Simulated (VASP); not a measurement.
# A vacancy on the Ti site in Ti

Aim: the formation energy and local structure of a vacancy on the Ti site in Ti.

Main program and level: VASP 6.6.1; PBEsol; plane waves and PAW (Ti).

Report form: the programs' logs are mostly left out.

### 1. The host crystal

Symmetry: P6_3/mmc, No. 194, hexagonal system. The conventional cell has a = 2.888 Å, b = 2.888 Å, c = 4.580 Å, α = 90.00°, β = 90.00°, γ = 120.00°. Ti has 12 Ti at 2.83 to 2.89 Å nearest.

As a file:

```xyz
2
Lattice="2.8879 0.0000 0.0000 -1.4440 2.5010 0.0000 0.0000 0.0000 4.5797" Properties=species:S:1:pos:R:3 pbc="T T T"
Ti    0.0000    0.0000    0.0000
Ti    0.0000    1.6673    2.2899
```

### 2. Relax the host again, on a new basis

The volume changed by more than 5 %, so the plane waves of the start no longer fit; a second relaxation removes that error.

INCAR reads:

```
SYSTEM = Ti
PREC = Accurate
ENCUT = 350
EDIFF = 1E-06
NELM = 120
ISMEAR = 1
SIGMA = 0.15
LREAL = .FALSE.
ALGO = Normal
GGA = PS
NBANDS = 10
LASPH = .TRUE.
LORBIT = 11
LWAVE = .FALSE.
LCHARG = .FALSE.
KPAR = 8
IBRION = 2
NSW = 30
ISIF = 3
EDIFFG = -0.02
POTIM = 0.4
```

POSCAR reads:

```
Ti
1.0
    2.8879296994      0.0000000000      0.0000000000
   -1.4439648497      2.5010204841      0.0000000000
    0.0000000000      0.0000000000      4.5797122632
Ti
2
Direct
    0.0000000000      0.0000000000      0.0000000000
    0.3333333333      0.6666666667      0.5000000000
```

KPOINTS reads:

```
Automatic mesh
0
Gamma
13 13 7
0 0 0
```

The projector-augmented-wave data sets are Ti (PBE family, release 64).

Started as:

```
> mpirun -np 8 vasp_std
```

Wall time 2.6 s (8 MPI ranks of Intel Xeon 6975P-C (Granite Rapids), shared host); peak memory 0.99 GiB.

The PAW data sets were made with PBE, which is usual practice but a small mismatch for other functionals. The data set Ti keeps the semicore shell frozen, which is cheaper and a little less accurate. The run keeps the 24 symmetry operations of its start, so it cannot find a distortion of lower symmetry.

Little changed from the start: no atom moved by 0.005 Å and no cell edge by 0.1 %.

This step gave:

* electronic cycles: 12
* electrons: 8
* free energy (TOTEN): -16.56 eV
* energy at zero smearing: -16.57 eV
* Fermi energy: 3.251 eV
* metallic: yes

The start already met the threshold, so nothing moved.

### 3. The perfect supercell

System of this step: Ti. The cell holds 64 atoms: 64 Ti. Its edges and angles: a = 11.552 Å, b = 11.552 Å, c = 9.159 Å, α = 90.0°, β = 90.0°, γ = 120.0°. It derives from Ti.

The same cell, mesh and cutoff without the defect give the energy to subtract and, in a gapped host, the band edges to count from, so that most errors cancel.

INCAR reads:

```
SYSTEM = Ti
PREC = Normal
ENCUT = 300
EDIFF = 1E-05
NELM = 120
ISMEAR = 1
SIGMA = 0.2
LREAL = Auto
ALGO = Fast
GGA = PS
NBANDS = 176
LASPH = .TRUE.
LORBIT = 11
LWAVE = .FALSE.
LCHARG = .FALSE.
KPAR = 4
NCORE = 2
```

POSCAR reads:

```
Ti
1.0
   11.5517187976      0.0000000000      0.0000000000
   -5.7758593988     10.0040819364      0.0000000000
    0.0000000000      0.0000000000      9.1594245264
Ti
64
Direct
    0.0000000000      0.0000000000      0.0000000000
    0.0000000000      0.0000000000      0.5000000000
    0.0000000000      0.2500000000      0.0000000000
    0.0000000000      0.2500000000      0.5000000000
    0.0000000000      0.5000000000      0.0000000000
    0.0000000000      0.5000000000      0.5000000000
    0.0000000000      0.7500000000      0.0000000000
    0.0000000000      0.7500000000      0.5000000000
    0.2500000000      0.0000000000      0.0000000000
    0.2500000000      0.0000000000      0.5000000000
    0.2500000000      0.2500000000      0.0000000000
    0.2500000000      0.2500000000      0.5000000000
    0.2500000000      0.5000000000      0.0000000000
    0.2500000000      0.5000000000      0.5000000000
    0.2500000000      0.7500000000      0.0000000000
    0.2500000000      0.7500000000      0.5000000000
    0.5000000000      0.0000000000      0.0000000000
    0.5000000000      0.0000000000      0.5000000000
    0.5000000000      0.2500000000      0.0000000000
    0.5000000000      0.2500000000      0.5000000000
    0.5000000000      0.5000000000      0.0000000000
    0.5000000000      0.5000000000      0.5000000000
    0.5000000000      0.7500000000      0.0000000000
    0.5000000000      0.7500000000      0.5000000000
    0.7500000000      0.0000000000      0.0000000000
    0.7500000000      0.0000000000      0.5000000000
    0.7500000000      0.2500000000      0.0000000000
    0.7500000000      0.2500000000      0.5000000000
    0.7500000000      0.5000000000      0.0000000000
    0.7500000000      0.5000000000      0.5000000000
    0.7500000000      0.7500000000      0.0000000000
    0.7500000000      0.7500000000      0.5000000000
    0.0833333333      0.1666666667      0.2500000000
    0.0833333333      0.1666666667      0.7500000000
    0.0833333333      0.4166666667      0.2500000000
    0.0833333333      0.4166666667      0.7500000000
    0.0833333333      0.6666666667      0.2500000000
    0.0833333333      0.6666666667      0.7500000000
    0.0833333333      0.9166666667      0.2500000000
    0.0833333333      0.9166666667      0.7500000000
    0.3333333333      0.1666666667      0.2500000000
    0.3333333333      0.1666666667      0.7500000000
    0.3333333333      0.4166666667      0.2500000000
    0.3333333333      0.4166666667      0.7500000000
    0.3333333333      0.6666666667      0.2500000000
    0.3333333333      0.6666666667      0.7500000000
    0.3333333333      0.9166666667      0.2500000000
    0.3333333333      0.9166666667      0.7500000000
    0.5833333333      0.1666666667      0.2500000000
    0.5833333333      0.1666666667      0.7500000000
    0.5833333333      0.4166666667      0.2500000000
    0.5833333333      0.4166666667      0.7500000000
    0.5833333333      0.6666666667      0.2500000000
    0.5833333333      0.6666666667      0.7500000000
    0.5833333333      0.9166666667      0.2500000000
    0.5833333333      0.9166666667      0.7500000000
    0.8333333333      0.1666666667      0.2500000000
    0.8333333333      0.1666666667      0.7500000000
    0.8333333333      0.4166666667      0.2500000000
    0.8333333333      0.4166666667      0.7500000000
    0.8333333333      0.6666666667      0.2500000000
    0.8333333333      0.6666666667      0.7500000000
    0.8333333333      0.9166666667      0.2500000000
    0.8333333333      0.9166666667      0.7500000000
```

KPOINTS reads:

```
Automatic mesh
0
Gamma
4 4 4
0 0 0
```

Started as:

```
> mpirun -np 8 vasp_std
```

It took 1.7 min on 8 MPI ranks; peak memory 3.5 GiB; 11 min of CPU time.

Numbers from this step:

```yaml
electronic_cycles: 17
electrons: 256
free_energy_toten: -530.1016 eV
energy_at_zero_smearing: -530.1435 eV
fermi_energy: 3.245 eV
```

The host is treated as a metal, as its relaxation found a gap under 0.3 eV or none, and only the neutral defect is run.

### 4. The defect cell

System of this step: Ti. The cell holds 63 atoms: 63 Ti. Its edges and angles: a = 11.552 Å, b = 11.552 Å, c = 9.159 Å, α = 90.0°, β = 90.0°, γ = 120.0°. It derives from Ti. Nearest the centre at fractional (0.000, 0.000, 0.000): Ti38 at 2.83 Å, Ti39 at 2.83 Å, Ti62 at 2.83 Å, Ti63 at 2.83 Å, Ti32 at 2.83 Å, Ti33 at 2.83 Å, Ti8 at 2.89 Å, Ti24 at 2.89 Å.

The host is treated as a metal, since its gap is under 0.3 eV or closed. The run keeps 12 symmetry operations, which cuts the number of k-points but bars distortions that break them. The atoms relax at the host's fixed cell.

INCAR: that of step 3 with these lines changed.

```diff
@@ -14,4 +14,11 @@
 LWAVE = .FALSE.
-LCHARG = .FALSE.
+LCHARG = .TRUE.
 KPAR = 4
 NCORE = 2
+IBRION = 2
+NSW = 50
+ISIF = 2
+EDIFFG = -0.03
+POTIM = 0.4
+MAXMIX = 40
+ISYM = 2
```

POSCAR reads:

```
Ti
1.0
   11.5517187976      0.0000000000      0.0000000000
   -5.7758593988     10.0040819364      0.0000000000
    0.0000000000      0.0000000000      9.1594245264
Ti
63
Direct
    0.0000000000      0.0000000000      0.5000000000
    0.0000000000      0.2500000000      0.0000000000
    0.0000000000      0.2500000000      0.5000000000
    0.0000000000      0.5000000000      0.0000000000
    0.0000000000      0.5000000000      0.5000000000
    0.0000000000      0.7500000000      0.0000000000
    0.0000000000      0.7500000000      0.5000000000
    0.2500000000      0.0000000000      0.0000000000
    0.2500000000      0.0000000000      0.5000000000
    0.2500000000      0.2500000000      0.0000000000
    0.2500000000      0.2500000000      0.5000000000
    0.2500000000      0.5000000000      0.0000000000
    0.2500000000      0.5000000000      0.5000000000
    0.2500000000      0.7500000000      0.0000000000
    0.2500000000      0.7500000000      0.5000000000
    0.5000000000      0.0000000000      0.0000000000
    0.5000000000      0.0000000000      0.5000000000
    0.5000000000      0.2500000000      0.0000000000
    0.5000000000      0.2500000000      0.5000000000
    0.5000000000      0.5000000000      0.0000000000
    0.5000000000      0.5000000000      0.5000000000
    0.5000000000      0.7500000000      0.0000000000
    0.5000000000      0.7500000000      0.5000000000
    0.7500000000      0.0000000000      0.0000000000
    0.7500000000      0.0000000000      0.5000000000
    0.7500000000      0.2500000000      0.0000000000
    0.7500000000      0.2500000000      0.5000000000
    0.7500000000      0.5000000000      0.0000000000
    0.7500000000      0.5000000000      0.5000000000
    0.7500000000      0.7500000000      0.0000000000
    0.7500000000      0.7500000000      0.5000000000
    0.0833333300      0.1666666700      0.2500000000
    0.0833333300      0.1666666700      0.7500000000
    0.0833333300      0.4166666700      0.2500000000
    0.0833333300      0.4166666700      0.7500000000
    0.0833333300      0.6666666700      0.2500000000
    0.0833333300      0.6666666700      0.7500000000
    0.0833333300      0.9166666700      0.2500000000
    0.0833333300      0.9166666700      0.7500000000
    0.3333333300      0.1666666700      0.2500000000
    0.3333333300      0.1666666700      0.7500000000
    0.3333333300      0.4166666700      0.2500000000
    0.3333333300      0.4166666700      0.7500000000
    0.3333333300      0.6666666700      0.2500000000
    0.3333333300      0.6666666700      0.7500000000
    0.3333333300      0.9166666700      0.2500000000
    0.3333333300      0.9166666700      0.7500000000
    0.5833333300      0.1666666700      0.2500000000
    0.5833333300      0.1666666700      0.7500000000
    0.5833333300      0.4166666700      0.2500000000
    0.5833333300      0.4166666700      0.7500000000
    0.5833333300      0.6666666700      0.2500000000
    0.5833333300      0.6666666700      0.7500000000
    0.5833333300      0.9166666700      0.2500000000
    0.5833333300      0.9166666700      0.7500000000
    0.8333333300      0.1666666700      0.2500000000
    0.8333333300      0.1666666700      0.7500000000
    0.8333333300      0.4166666700      0.2500000000
    0.8333333300      0.4166666700      0.7500000000
    0.8333333300      0.6666666700      0.2500000000
    0.8333333300      0.6666666700      0.7500000000
    0.8333333300      0.9166666700      0.2500000000
    0.8333333300      0.9166666700      0.7500000000
```

KPOINTS is that of step 3.

Started as:

```
> mpirun -np 8 vasp_std
```

The job ended after 5.5 min (8 MPI ranks; peak memory 3.9 GiB; 43 min of CPU time).

The run keeps the 12 symmetry operations of its start, so it cannot find a distortion of lower symmetry.

The steps of the relaxation:

```
step  energy less that of the first step (eV)  largest force (eV/Å)
   1                                   0.0000                0.3384
   2                                  -0.0314                0.2352
   3                                  -0.0650                0.1290
   4                                  -0.0660                0.1150
   5                                  -0.0737                0.0739
   6                                  -0.0785                0.0512
   7                                  -0.0806                0.0405
   8                                  -0.0822                0.0300
```

The atoms that moved most (Å):

```
atom      dx      dy      dz  length
 Ti8  -0.016   0.047   0.000   0.049
Ti24   0.016   0.047   0.000   0.049
Ti10   0.032  -0.037   0.000   0.049
 Ti2  -0.032  -0.037   0.000   0.049
Ti30   0.049  -0.009   0.000   0.049
 Ti6  -0.049  -0.009   0.000   0.049
Ti33   0.000  -0.021   0.023   0.031
Ti32   0.000  -0.021  -0.023   0.031
```

Numbers from this step:

```
electronic cycles       : 74
electrons               : 252
free energy (TOTEN)     : -519.7037 eV
energy at zero smearing : -519.7609 eV
Fermi energy            : 3.120 eV
```

Valence density in the ab plane at fractional z = 0.000, through the centre, with atoms of Ti within 0.45 Å of it. It is the smooth field of the valence electrons, not physical close to the nuclei.

Ten even steps from '0' (0.0 e/Å³) to '9' (1.1 e/Å³), each cell a mean:
```
000000135763111123675311112467521000000
000011122221111112332111111222211000000
000111111111111111111111111111111000000
112111111112211111112221111111221000000
554211111355421111245531111124553100013
984211125897411112589731111369963111248
642111135763211113676321112467532111357
211111123321111112332111111233211111233
111111111111111111111111111111111111111
122111111112211111112221111111222111111
554211111355421111245531111124553111113
984211125897411112599631111369952111147
742111136874211123676321112477531111257
211111123321111112322111111232111111233
111111111111111111111111111111111111111
112111111112111111111221111111122111111
454211111355321111245531111124653111113
984211124897421112589631111369853111247
742111136874211124676321112477531111358
211000123321111112322111112232211111233
000000001111111111111111111111111111100
000000000122221111112221111111222110000
000000002466421111245531111125653100000
000000015897311112599631111269962000000
```
Columns run along a (11.6 Å), rows up along b (11.6 Å). Atoms in or near the plane, at fractional coordinates: Ti at (0.00, 0.25), Ti at (0.00, 0.50), Ti at (0.00, 0.75), Ti at (0.25, 0.00), Ti at (0.25, 0.25), Ti at (0.25, 0.50), Ti at (0.25, 0.75), Ti at (0.50, 0.00), Ti at (0.50, 0.25), Ti at (0.50, 0.50), Ti at (0.50, 0.75), Ti at (0.75, 0.00), Ti at (0.75, 0.25), Ti at (0.75, 0.50) and more.

The run ended after 8 ionic steps, 0.082 eV below its first step, once the forces on the free atoms met EDIFFG = -0.03.

The 12 first neighbours (Ti) lie 2.86 Å from the site on average (2.83 to 2.89) in the perfect crystal and 2.84 Å on average after the relaxation (-0.8 %).

### 5. Putting the energies together

This step: point defect, PBEsol; plane waves and PAW (VASP 6.6.1).

This step runs nothing: it gathers the runs above.

Numbers from this step:

```yaml
formation_energy_of_the_neutral_defect: 2.099 eV
```

Formation energy:

```
formation energy (eV)  largest move (Å)
                2.099           0.04942
```

The formation energy is the energy of the relaxed defect cell less that of the perfect cell, with each removed atom booked to its reference and each added atom taken from it.

References, in eV an atom: Ti -8.283 (the host). They were run at the supercell's cutoff and functional, without U, and count both elements from their own phases.

### 6. Summary of results

- formation energy at charge 0: 2.099 eV

**Reading.** A vacancy on the Ti site costs 2.10 eV, with every exchanged atom at the energy of its element. The 12 first neighbours (Ti) lie 2.86 Å from the site on average (2.83 to 2.89) in the perfect crystal and 2.84 Å on average after the relaxation (-0.8 %). With metallic smearing the value can move by tenths of an eV with the k mesh. The supercell of 64 atoms is small, so interactions between images remain.

[Lines on the potential files, build, host, timing and source positions are cut from VASP's logs without a mark.]

[Logs are printed without paths, hosts, clocks, repeated set-up lines and the standing remarks that a program may print on its own settings, such as how far it seeks lower states.]

[Hosts, paths, dates, database ids (printed as entryN), source tags and the programs' standing remarks are cut or masked in the printed files.]

[Runs that stopped without an error message from VASP are left out.]

[In band tables of VASP the shares of atoms and orbitals are scaled to a sum of 1 inside the atoms' spheres.]
